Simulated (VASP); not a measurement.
VASP runs on Ag$_{4}$SrSb$_{2}$ (space group R-3m) share one base input (PBEsol GGA, plane waves, VASP's PBE PAW potentials (set 64)) and change the settings named in each case.

File KPOINTS:
```
K-points
0
Gamma
  4 4 4
```

### POSCAR
```
Sr(Ag2Sb)2
8.8737320
  0.2677109248   0.1545629280   0.9510211713
 -0.2677109248   0.1545629280   0.9510211713
  0.0000000000  -0.3091259686   0.9510211713
Sr Ag Sb
1 4 2
Direct
  0.0000000000   0.0000000000   0.0000000000
  0.8571170000   0.8571170000   0.8571170000
  0.1428830000   0.1428830000   0.1428830000
  0.5641830000   0.5641830000   0.5641830000
  0.4358170000   0.4358170000   0.4358170000
  0.7452970000   0.7452970000   0.7452970000
  0.2547030000   0.2547030000   0.2547030000
```

### INCAR
```
SYSTEM=Sr(Ag2Sb)2
PREC=Accurate; ENCUT=300; LREAL=.FALSE.
LASPH=.TRUE.
EDIFF=1E-6; NELM=100; ALGO=Normal
LMAXMIX=4
ISMEAR=0; SIGMA=0.1
GGA=PS
ISIF=2
LWAVE=.FALSE.; LCHARG=.FALSE.
```

POTCAR, in this order: Sr_sv Ag Sb (PBE.64 set). Program: vasp_std.

```csv
change,E(σ→0) (eV/atom),pressure (GPa),largest force (eV/Å),−TS (eV)
base run,-3.7503,-3.07,0.073,-0.0073
"GGA removed, POTCAR Sr_sv Ag Sb (LDA.64 set)",-4.0821,-5.49,0.114,-0.0074
"GGA_COMPAT = .FALSE., LNONCOLLINEAR = .TRUE., LSORBIT = .TRUE., MAGMOM = 0.0 0.0 0.0 0.0 0.0 0.0 0.0 0.0 0.0 0.0 0.0 0.0 0.0 0.0 0.0 0.0 0.0 0.0 0.0 0.0 0.0, program vasp_ncl",-3.7951,-3.09,0.079,-0.0082
KPOINTS 1×1×1 Γ-centred mesh,-1.7010,16.63,3.921,-0.1370
```
 Energies of different potentials or functionals have different zeros.

The structure comes from a computed database's Ag4SrSb2 entry (R-3m); how it stands against other phases isn't given here. The cell was not relaxed at this level, forces remain on its atoms. The pressures also hold Pulay stress from the 300 eV cutoff, so they aren't converged values for the functional.
